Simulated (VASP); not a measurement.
```xyz
6
Lattice="2.9327 0.0000 0.0000 -1.4664 2.5398 0.0000 0.0000 0.0000 29.5780" Properties=species:S:1:pos:R:3 pbc="T T T"
Ag     0.0000     1.6932     8.8111
Ag     0.0000     0.0000    11.1896
Ag     1.4664     0.8466    13.5887
Ag     0.0000     1.6932    15.9893
Ag     0.0000     0.0000    18.3884
Ag     1.4664     0.8466    20.7670
```

Method: PBE GGA, VASP's PBE PAW potentials (set 64) (plane waves; VASP). Run with PREC = Normal, 400 eV cut-off, 11×11×1 Γ-centred mesh, first-order Methfessel-Paxton smearing of 0.10 eV, potentials Ag.

What does the run give for the energy per atom (σ→0), band gap (on the k-mesh) with the smallest direct gap where there is one?

* **band gap (on the k-mesh)**: none (metal, semimetal or under 0.01 eV)
* **energy per atom (σ→0)**: -252.0 kJ/mol of atoms

Total energies compare only between runs with the same potentials, cut-off and functional.

The cell is a thin slab with vacuum, built from Ag (fcc): (111) face.
